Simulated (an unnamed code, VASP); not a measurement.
# Cross-check of MoS2 between VASP and the unnamed code

Wanted: the spread between two codes on one cell, functional and k mesh. Of the first pair: The structure shown is the start of the unnamed-code relaxation below; VASP solves that cell, so the two are compared at the walk's first step.

Calculated with the unnamed code; plane waves, with VASP 6.6.1 beside it; PBE.

### 1. Starting point

The cell holds 3 atoms: 1 Mo and 2 S. Its edges and angles: a = 3.468 Å, b = 3.468 Å, c = 34.000 Å, α = 90.0°, β = 90.0°, γ = 120.0°. Vacuum lies along c.

### 2. The unnamed code: relaxation, PBE

The unnamed code runs on its default PAW (the set named soft_2) files.

The two programs are compared at the cell with which this relaxation starts, whose forces are those of its first step.

input.yaml reads:

```yaml
crystal:
  lattice:
    - [3.46818458, 0.0, 0.0]
    - [-1.73409229, 3.0035359513, 0.0]
    - [0.0, 0.0, 34.0]
  atoms:
    - { symbol: Mo, position: [0.3333333333, 0.6666666667, 0.5] }
    - { symbol: S, position: [0.6666666667, 0.3333333333, 0.5497979259] }
    - { symbol: S, position: [0.6666666667, 0.3333333333, 0.4502020741] }
  periodic: [true, true, false]
kpoints:
  mp_grid: { grid: [9, 9, 1] }
hamiltonian:
  xc: pbe
scf:
  occupations: { method: fermi_dirac, width: 0.02 }
relax:
  f_tol: 0.01
  max_steps: 100
  cell: {}
```

Started as:

```bash
dft run input.yaml --threads 3 --pin off --max-ram 64512MiB --backend cuda --devices 1 --max-vram 24GiB --events-out ev --progress --plain --runs-dir out
```

Numbers of over 12 decimals in the logs are rounded to 6 here.

The log of the run:

```text
GPUs: using 1 of 1 available (devices: 1).
Engine: dft, x86_64-unknown-linux-gnu
Pseudopotentials: kind: paw
Pseudopotential: Mo, paw, valence charge 14, recommended cutoff 420 eV (normal), Mo.paw
Pseudopotential: S, paw, valence charge 6, recommended cutoff 420 eV (normal), S.paw
Functional definition: PBE
  parameter kappa = 0.804
  parameter beta = 0.066725
  exchange = pbe_x(kappa = kappa, mu = beta*pi^2/3)
  correlation = pbe_c(beta = beta)
device memory: the entry about to start is reckoned to put 1.5 GiB on a device that reports 72.9 GiB free (of which the cap on the GPU budget leaves the run 24.0 GiB)
GPU FFT provider: cuFFT
GPU libraries: cuBLAS 13.8.2, cuFFT 12.4.0, cuSOLVER 12.3.4
Crystal: 3 atoms, lattice volume = 354.172 Å³
Basis set: ecut = 420 eV, 6923 PW (Γ), exchange–correlation on 48×48×480 points (8 copies of the dense FFT grid, shifted against one another)
Bands: 17, of which v1, the nominal top of the filled ones, is band 13 counted from 1 (12 counted from 0)
Symmetry: 12 space group operations
Space group: P-6m2 (ITA 187), of the structure as read, at distance tolerance 7.1e-5 Å
k-points: 12 of 81 (time reversal used)
Non-local potential: Mo, projectors of the file, l = 0: 3, l = 1: 2, l = 2: 2, l = 3: 1
Non-local potential: S, projectors of the file, l = 0: 2, l = 1: 2, l = 2: 2
PAW form: soft (Blöchl's): semilocal exchange-correlation on the pseudo side does not see the compensation charge
PAW one-centre angular grid: Mo, 590 points (default); XC on 64 Gauss nodes
PAW one-centre angular grid: S, 110 points (default); XC on 64 Gauss nodes
Initial density: superposition of atomic densities (neutral atoms: chi_scale 0, normalization atom), corrected by the library's trained network
Initial wavefunctions: pseudopotential atomic-orbital guess
GPU buffer pool allocated for 138240 grid points (all kernels)
GPU transforms: local potential and band sums: pruned to the plane-wave sphere, on 24×24×225
Functional: x = pbe(κ = 0.804, μ = 0.219515), c = pbe(β = 0.066725)
SCF iter   1: F=—  HF=-6761.574062 eV  |F-HF|=—  |Δ(HF+E_count)|=         —  Δρ=1.96e-3  dr2=6.12e-3  ethr=1.77e-3  ⟨swp⟩=13.2  Hψ=1799  notcnv=0
preconditioner: auto → Resta (q_TF=auto, 1.765 Å⁻¹)  ε∞=2.6  [insulator: Δε(μ)=1.081 eV  Ē_g=6.554 eV  σ=0.020 eV  W_gap=1.00  n_scr=18 (ndim 8)  ℏωp=8.4 eV  f_vac=0.786  D(μ)=0.00/eV (n_scr^D=0)  ε∞_Penn≈2.6  vacuum switching on, ρ_ref=3.1e-3 e/Å³]
SCF iter   2: F=—  HF=-6761.580393 eV  |F-HF|=—  |Δ(HF+E_count)|=   6.33e-3  Δρ=1.10e-3  dr2=2.02e-3  ethr=2.35e-5  ⟨swp⟩=3.5  Hψ=667  notcnv=0
SCF iter   3: F=—  HF=-6761.582721 eV  |F-HF|=—  |Δ(HF+E_count)|=   2.33e-3  Δρ=8.06e-4  dr2=4.95e-3  ethr=7.75e-6  ⟨swp⟩=3.2  Hψ=461  notcnv=0  recentre
SCF iter   4: F=—  HF=-6761.582538 eV  |F-HF|=—  |Δ(HF+E_count)|=   1.82e-4  Δρ=1.70e-4  dr2=1.37e-4  ethr=7.75e-6  ⟨swp⟩=2.3  Hψ=337  notcnv=0
SCF iter   5: F=—  HF=-6761.582566 eV  |F-HF|=—  |Δ(HF+E_count)|=   2.72e-5  Δρ=2.92e-5  dr2=2.20e-6  ethr=5.27e-7  ⟨swp⟩=2.8  Hψ=374  notcnv=0
SCF iter   6: F=—  HF=-6761.582635 eV  |F-HF|=—  |Δ(HF+E_count)|=   6.95e-5  Δρ=9.47e-6  dr2=7.33e-7  ethr=8.48e-9  ⟨swp⟩=3.2  Hψ=448  notcnv=0
SCF iter   7: F=-6761.582635 eV  HF=-6761.582635 eV  |F-HF|=5.92e-9  |Δ(HF+E_count)|=   2.56e-7  Δρ=2.44e-6  dr2=4.55e-8  ethr=3.85e-10  ⟨swp⟩=5.2  Hψ=1160  notcnv=0
SCF 1 converged in 7 iterations: F = -6761.582635 eV  dr2 = 4.55e-8
  greatest PAW one-centre occupation: 0.998 electrons in one spin orbital (limit 2), on the Mo atom at site 0 (counted from 0), in its partial waves of l = 0
relax step   1: F+E_penalty+E_count = -6761.58263543 eV  Δ(F+E_penalty+E_count) = +0.000e0 eV  max|allowed force component| = 2.728e0 eV/Å  Δτ_max = 0.0000 Å  P = -13.260 N/m  Ω = 354.172 Å³  fix = [c, alpha, beta]  reactions: c -0.000 N/m  (7 SCF iters, dr2 threshold 1.00e-7 eV, accepted)
[...]
relax step   5: F+E_penalty+E_count = -6762.81681560 eV  Δ(F+E_penalty+E_count) = -4.505e-3 eV  max|allowed force component| = 6.706e-3 eV/Å  Δτ_max = 0.0137 Å  P = -0.065 N/m  Ω = 298.816 Å³  energy of the carried Pulay correction = +7.532e-4 eV  fix = [c, alpha, beta]  reactions: c -0.000 N/m  (5 SCF iters, dr2 threshold 3.00e-7 eV, accepted)
[...]
relax step   6: F+E_penalty+E_count = -6762.81682969 eV  Δ(F+E_penalty+E_count) = -1.409e-5 eV  max|allowed force component| = 2.977e-3 eV/Å  Δτ_max = 0.0002 Å  P = +0.011 N/m  Ω = 298.608 Å³  energy of the carried Pulay correction = +7.563e-4 eV  fix = [c, alpha, beta]  reactions: c +0.000 N/m  (6 SCF iters, dr2 threshold 5.98e-9 eV, accepted)
[...]
relax step   7: F+E_penalty+E_count = -6762.81594853 eV  Δ(F+E_penalty+E_count) = +8.812e-4 eV  max|allowed force component| = 3.249e-3 eV/Å  Δτ_max = 0.0000 Å  P = +0.012 N/m  Ω = 298.608 Å³  fix = [c, alpha, beta]  reactions: c +0.000 N/m  stress off target by 1.19e-2 N/m on what of the cell is left free  SCF on the basis re-selected at this cell (its energy is not comparable with the rows above)  (7 SCF iters)
basis re-selected at this cell: Δ(F+E_penalty+E_count) = +8.812e-4 eV, ΔP = +0.001 N/m vs the last step (what re-selecting the basis moved, of the pressure what is left beyond the Pulay correction that the steps carried, after the strain that the cell walked since its last selection, with what the two solves' SCF thresholds leave and, on support functions, any second-order correction that the steps lacked; it is no m [...]
SCF converged after 7 iterations
Free energy (F): -6762.815949 eV
Harris-Foulkes:  -6762.815949 eV  (|F-HF|=2.73e-11)
Internal energy: -6762.815949 eV  (E = F + TS)
E sigma→0 (E₀):  -6762.815949 eV
Fermi energy:    -5.113749 eV
--- Per-component energies (eV) ---
  E_band       = -576.067894
  E_kinetic    = 654.910372
  E_local      = -51044.041320  (includes V_loc(G=0)·N_el)
  E_nonlocal   = 199.062607
  E_hartree    = 25085.810295
  E_xc         = -378.040080
  E_vxc        = -404.350826  (∫ρ·V_xc dr)
  E_paw        = -4401.471802  (= ΣΔE_a)
  E_vpaw       = -153.269268  (= ΣTr[D̂ρ^β])
  E_aug_tail   = 0.000043  (compensation charges beyond the density's cutoff)
  E_ewald      = 23120.953937
  E_smearing   = -0.000000  (= −TS)
  E_closure    = 0.000000  (closes the sum)
  Σ components = -6762.815949   (vs F -6762.815949, Δ=0.00e0)
--- Forces (eV/Å), atoms counted from 1 ---
  atom   1  Mo    -0.00000000    -0.00000000     0.00000000
  atom   2  S     -0.00000000    -0.00000000     0.00324927
  atom   3  S     -0.00000000    -0.00000000    -0.00324927
  max |Σ_I F_I| component: 1.43e-16 eV/Å
--- 2D stress c σ (N/m, compression-positive) ---
        0.011881      -0.000000       0.000000
        0.000000       0.011881       0.000000
        0.000000       0.000000       0.000000
  P = ½ c Tr σ = 0.0119 N/m
--- Band table (eV; the first three rows and the last of 12) ---
  k-point 0: bands = [... 9 lower, -7.7060, -7.4455, -7.4455, -5.9406, -3.1865, -3.1865, -2.9384, -2.9384]
  k-point 1: bands = [... 9 lower, -8.3626, -7.7202, -7.0320, -6.0437, -3.3731, -3.3713, -3.1335, -2.8855]
  k-point 2: bands = [... 9 lower, -8.2803, -7.8741, -7.1564, -6.5081, -3.7691, -3.5094, -3.1918, -2.3059]
  k-point 11: bands = [... 9 lower, -9.4830, -8.8027, -8.0815, -5.9600, -4.2847, -2.8794, -2.4125, -1.0962]
--- Relaxed structure (6 steps of the walk, 6 accepted, 1 SCFs on fresh bases) ---
  F+E_penalty+E_count = -6762.81594853 eV   max|allowed force component| = 3.249e-3 eV/Å   (the final SCF, on the basis selected at the relaxed cell)
  cell:  # Å, volume = 298.6085 Å³
    - [3.184537, 0, 0.0]
    - [-1.592268, 2.757890, 0.0]
    - [0.0, 0.0, 34.0]
  atoms:
    - { symbol: Mo, position: [0.333333, 0.666667, 0.500000] }
    - { symbol: S, position: [0.666667, 0.333333, 0.545958] }
    - { symbol: S, position: [0.666667, 0.333333, 0.454042] }
```

It took 17 s on 1 × NVIDIA H100 80GB HBM3 (shared by up to 3 runs) with 3 threads of AMD EPYC 7R13 (Zen 3), shared host.

In the SCF lines HF is the Harris–Foulkes energy and dr2 the Hartree energy of the density residual, in eV; the loop may stop once dr2 is under the threshold and the program's other checks hold. Hψ counts applications of the Hamiltonian.

### 3. VASP: single point, PBE, start cell, pair 1

The same cell, functional, mesh and smearing now go to VASP, with its own data sets.

Lines of VASP's logs that name or quote its potential files are left out.

INCAR reads:

```
SYSTEM = MoS2
PREC = Accurate
ENCUT = 400
EDIFF = 1E-06
NELM = 120
ISMEAR = -1
SIGMA = 0.02
LREAL = .FALSE.
ALGO = Normal
GGA = PE
NBANDS = 19
LASPH = .TRUE.
LORBIT = 11
LWAVE = .FALSE.
LCHARG = .FALSE.
ISIF = 2
LDIPOL = .TRUE.
IDIPOL = 3
DIPOL = 0.5 0.5 0.5
LVHAR = .TRUE.
GGA_COMPAT = .FALSE.
EFERMI = MIDGAP
NELMDL = -8
```

POSCAR reads:

```
MoS2
1.0
    3.4681850000      0.0000000000      0.0000000000
   -1.7340920000      3.0035360000      0.0000000000
    0.0000000000      0.0000000000     34.0000000000
Mo S
1 2
Direct
    0.3333331817      0.6666665557      0.5000000000
    0.6666665150      0.3333332224      0.5497979118
    0.6666665150      0.3333332224      0.4502020882
```

KPOINTS reads:

```
Automatic mesh
0
Gamma
9 9 1
0 0 0
```

The projector-augmented-wave data sets are Mo_sv and S (PBE family, release 64).

Started as:

```bash
mpirun -np 1 vasp_std
```

The log of the run:

```text
[banner, memory and clock lines left out]
running    1 mpi-ranks, on    1 nodes
 distrk:  each k-point on    1 cores,    1 groups
 distr:  one band on    1 cores,    1 groups

 POSCAR found type information on POSCAR MoS
 POSCAR found :  2 types and       3 ions
 LDA part: xc-table for (Slater+PW92), standard interpolation
 POSCAR, INCAR and KPOINTS ok, starting setup
 FFT: planning ... GRIDC
 FFT: planning ... GRID_SOFT
 FFT: planning ... GRID
 WAVECAR not read
 entering main loop
       N       E                     dE             d eps       ncg     rms          rms(c)
DAV:   1     0.123703129002E+03    0.12370E+03   -0.11121E+04   648   0.802E+02
DAV:   2    -0.910250841825E+01   -0.13281E+03   -0.12988E+03   664   0.181E+02
DAV:   3    -0.226869849976E+02   -0.13584E+02   -0.13532E+02   648   0.529E+01
DAV:   4    -0.228773122998E+02   -0.19033E+00   -0.18928E+00   584   0.697E+00
DAV:   5    -0.228813433588E+02   -0.40311E-02   -0.40289E-02   601   0.102E+00
DAV:   6    -0.228814808575E+02   -0.13750E-03   -0.13750E-03   599   0.172E-01
DAV:   7    -0.228814871941E+02   -0.63365E-05   -0.63364E-05   629   0.345E-02
DAV:   8    -0.228814875220E+02   -0.32792E-06   -0.32789E-06   582   0.748E-03    0.142E+01
DAV:   9    -0.221031068653E+02    0.77838E+00   -0.28503E+01   520   0.257E+01    0.103E+01
DAV:  10    -0.209232182033E+02    0.11799E+01   -0.18230E+01   548   0.200E+01    0.455E+00
DAV:  11    -0.206234779958E+02    0.29974E+00   -0.18331E+00   494   0.709E+00    0.160E+00
DAV:  12    -0.206271961260E+02   -0.37181E-02   -0.80834E-02   558   0.166E+00    0.897E-01
DAV:  13    -0.206166413406E+02    0.10555E-01   -0.72933E-02   521   0.138E+00    0.268E-01
DAV:  14    -0.206155997885E+02    0.10416E-02   -0.36747E-03   543   0.355E-01    0.851E-02
[...]
DAV:  19    -0.206155012757E+02   -0.47248E-04   -0.51723E-06   575   0.917E-03    0.375E-03
DAV:  20    -0.206155786592E+02   -0.77383E-04   -0.27161E-06   472   0.793E-03    0.355E-03
DAV:  21    -0.206156058467E+02   -0.27187E-04   -0.73433E-07   467   0.271E-03    0.199E-03
DAV:  22    -0.206156358951E+02   -0.30048E-04   -0.13456E-06   429   0.503E-03    0.160E-03
DAV:  23    -0.206156447687E+02   -0.88736E-05   -0.22096E-07   376   0.180E-03    0.526E-04
DAV:  24    -0.206156492271E+02   -0.44584E-05   -0.93472E-08   329   0.121E-03    0.270E-04
DAV:  25    -0.206156510041E+02   -0.17770E-05   -0.37943E-08   300   0.798E-04    0.209E-04
DAV:  26    -0.206156519564E+02   -0.95224E-06   -0.34275E-08   298   0.612E-04
   1 F= -.20615652E+02 E0= -.20615652E+02  d E =-.791426E-13
```

(Continued in part 2 of 2.)

[Lines on the potential files, build, host, timing and source positions are cut from VASP's logs without a mark.]

[Logs are printed without paths, hosts, clocks, repeated set-up lines and the standing remarks that a program may print on its own settings, such as how far it seeks lower states.]

[Hosts, paths, dates, database ids (printed as entryN), source tags and the programs' standing remarks are cut or masked in the printed files.]

[VASP runs that did not converge can be left out without a line of their own.]
